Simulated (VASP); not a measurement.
Here is a VASP 6.6.1 calculation.

Contents of INCAR:

```
PREC = Accurate
ENCUT = 520
EDIFF = 1E-7
ISMEAR = 1
SIGMA = 0.15
LREAL = False
LASPH = True
NELM = 80
ALGO = Normal
ISIF = 2
LWAVE = False
LCHARG = False
GGA = CA
NBANDS = 43
```

Contents of KPOINTS:

```
Automatic mesh
0
Gamma
  4 2 3
```

The input POSCAR:

```
RbZnSO
1.0
    4.1122050000     -0.0000001500      0.0000000000
    2.0561022500     -6.6708770800      0.0000000000
    0.0000000000      0.0000000000     -6.3495830000
Rb Zn S O
2 2 2 2
Direct
    0.3877130401      0.2139351280      0.7466135965
    0.6126411916      0.7789047596      0.2509723867
    0.0940227004      0.8153482549      0.7521704969
    0.8884952527      0.1859077677      0.2464623267
    0.6657214851      0.6469215140      0.7520130062
    0.3483611648      0.3643400888      0.2530756744
    0.0280060440      0.0140174965     -0.0015230921
    0.0133223466     -0.0034668608      0.5098078094
```

Potentials or basis: VASP PAW LDA potentials, release 64 (Rb_sv, Zn, S, O).

Run with:

```console
$ cat potpaw_LDA.64/Rb_sv/POTCAR potpaw_LDA.64/Zn/POTCAR potpaw_LDA.64/S/POTCAR potpaw_LDA.64/O/POTCAR > POTCAR
$ mpirun -np 1 vasp_std > vasp.out
```

(1) What does it give for the largest force?

(2) Predict the band gap on the k mesh.

(3) Predict the pressure.

## Answers

(1) 1.556 eV/Å.

(2) none (metal or under the smearing width).

(3) -6.1 GPa.

Caveat: the k mesh is coarse (spacing up to 0.47 Å⁻¹), so the values aren't converged; forces of over 1 eV/Å show positions far from the minimum, so gaps and moduli don't describe the material at rest.

Timing: the LDA single point behind this (8 atoms in its input) needed 84 s of wall time on one MPI rank of Intel Xeon 6975P-C (Granite Rapids). The host was shared, so the time is rough.
